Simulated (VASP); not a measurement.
Problem. What does r2SCAN meta-GGA, VASP's PBE PAW potentials (set 64) (VASP) give for AuAl₂ (fluorite)?

Solution. 
```yaml
space_group: Fm-3m (225)
cell: a = 6.0000 Å, b = 6.0000 Å, c = 6.0000 Å, α = 90.00°, β = 90.00°, γ = 90.00°
volume_per_atom: 18.00 Å³/atom
band gap (over mesh and band path): none (metal, semimetal or under 0.01 eV)
band_gap_with_spin_orbit_coupling: none (metallic)
density: 7.72 g/cm³
```
Unless said otherwise, spin-orbit coupling is left out, though it shifts the bands of the heavy elements here.

The compound is AuAl2 in the fluorite structure. The cell was not relaxed at this level. The electron count is odd and the run is not spin-polarised, which forces a metal.
